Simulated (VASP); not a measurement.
Output of a VASP run:

OSZICAR:
```
       N       E                     dE             d eps       ncg     rms          rms(c)
DAV:   1     0.523380849161E+03    0.52338E+03   -0.24823E+04  3467   0.148E+03
DAV:   2     0.353100132597E+02   -0.48807E+03   -0.47763E+03  3488   0.401E+02
DAV:   3    -0.341855757537E+02   -0.69496E+02   -0.68080E+02  3841   0.151E+02
DAV:   4    -0.374856362727E+02   -0.33001E+01   -0.32827E+01  4176   0.345E+01
DAV:   5    -0.375613532468E+02   -0.75717E-01   -0.75638E-01  4415   0.539E+00    0.102E+01
DAV:   6    -0.361708471112E+02    0.13905E+01   -0.37869E+00  4841   0.343E+01    0.689E+00
DAV:   7    -0.361524546701E+02    0.18392E-01   -0.27097E+00  4138   0.808E+00    0.301E+00
DAV:   8    -0.361303313100E+02    0.22123E-01   -0.10429E-01  4044   0.198E+00    0.142E+00
DAV:   9    -0.361269607590E+02    0.33706E-02   -0.33570E-02  4677   0.110E+00    0.207E-01
DAV:  10    -0.361269158351E+02    0.44924E-04   -0.23352E-03  4132   0.456E-01    0.108E-01
DAV:  11    -0.361270751246E+02   -0.15929E-03   -0.53349E-04  4240   0.215E-01    0.470E-02
DAV:  12    -0.361271011165E+02   -0.25992E-04   -0.14851E-04  4018   0.146E-01    0.107E-02
DAV:  13    -0.361271043340E+02   -0.32175E-05   -0.20153E-05  3856   0.323E-02    0.612E-03
DAV:  14    -0.361271053181E+02   -0.98413E-06   -0.41979E-06  3250   0.111E-02
   1 F= -.36127105E+02 E0= -.36127102E+02  d E =-.738772E-05
```

OUTCAR:
```
------------------------ aborting loop because EDIFF is reached ----------------------------------------
  FORCE on cell =-STRESS in cart. coord.  units (eV):
  Direction    XX          YY          ZZ          XY          YZ          ZX
  --------------------------------------------------------------------------------------
  Total       -1.7081014     -1.7081014     -1.7647942      0.0000000      0.0000000      0.0000000
  in kB      -15.0364615    -15.0364615    -15.5355293      0.0000000      0.0000000      0.0000000
  external PRESSURE =     -15.2028175 kB  Pullay stress =       0.0000000 kB
  volume of cell :      182.00
      direct lattice vectors                 reciprocal lattice vectors
    -2.831092000  2.831092000  5.676892000     0.000000000  0.176610297  0.088076363
     2.831092000 -2.831092000  5.676892000     0.176610297  0.000000000  0.088076363
     2.831092000  2.831092000 -5.676892000     0.176610297  0.176610297  0.000000000
 POSITION                                       TOTAL-FORCE (eV/Angst)
 -----------------------------------------------------------------------------------
      0.00000      2.83109      2.83845        -0.000000      0.000000      0.000000
      0.00000      0.00000      0.00000        -0.000000      0.000000      0.000000
      2.83109      0.00000      2.83845        -0.000000      0.000000     -0.000000
      0.00000      0.00000      5.67689        -0.000000      0.000000     -0.000000
      1.29449      1.41555      1.41922        -0.106381      0.000000      0.000000
     -1.41555      1.53660      4.25767        -0.000000      0.106381     -0.000000
      1.53660      1.41555      7.09611         0.106381      0.000000     -0.000000
      4.24664      1.29449     -1.41922        -0.000000     -0.106381      0.000000
 -----------------------------------------------------------------------------------
    total drift:                               -0.000016     -0.000016     -0.000037
  FREE ENERGIE OF THE ION-ELECTRON SYSTEM (eV)
  ---------------------------------------------------
  free  energy   TOTEN  =       -36.1271053181 eV

  energy  without entropy=      -36.1270979304  energy(sigma->0) =      -36.12710162
```
(Selected blocks of OUTCAR.)

**POSCAR**
```
ZnSnP2
1
   -2.8310920000     2.8310920000     5.6768920000
    2.8310920000    -2.8310920000     5.6768920000
    2.8310920000     2.8310920000    -5.6768920000
Zn Sn P
2 2 4
Direct
  0.7500000000   0.2500000000   0.5000000000
  0.0000000000   0.0000000000   0.0000000000
  0.2500000000   0.7500000000   0.5000000000
  0.5000000000   0.5000000000   0.0000000000
  0.3750000000   0.3536200000   0.4786200000
  0.6463800000   0.1250000000   0.0213800000
  0.8750000000   0.8963800000   0.5213800000
  0.1036200000   0.6250000000   0.9786200000
```

Task: Reconstruct the remaining input files.

Result: One answer among several that fit: the input of the run itself, PBEsol GGA, plane waves, VASP's PBE PAW potentials (set 64).

KPOINTS:
```
kpoints
0
G
7 7 7
0 0 0
```

### INCAR
```
SYSTEM  =  ZnSnP2
PREC  =  Accurate; ENCUT  =  300; LREAL  =  .False.
LASPH  =  .True.
EDIFF  =  1E-6; NELM  =  100; ALGO  =  Normal
LMAXMIX  =  4
ISMEAR  =  -1; SIGMA  =  0.05
GGA  =  PS
ISIF  =  2
LWAVE  =  .False.; LCHARG  =  .False.
```

POTCAR, in this order: Zn Sn_d P (PBE.64 set). Program: vasp_std.

At this cut-off the stress carries a Pulay error, which pulls relaxed volumes low.

The structure comes from a computed database's ZnSnP2 entry; how it stands against other phases isn't given here. The cell was not relaxed at this level.
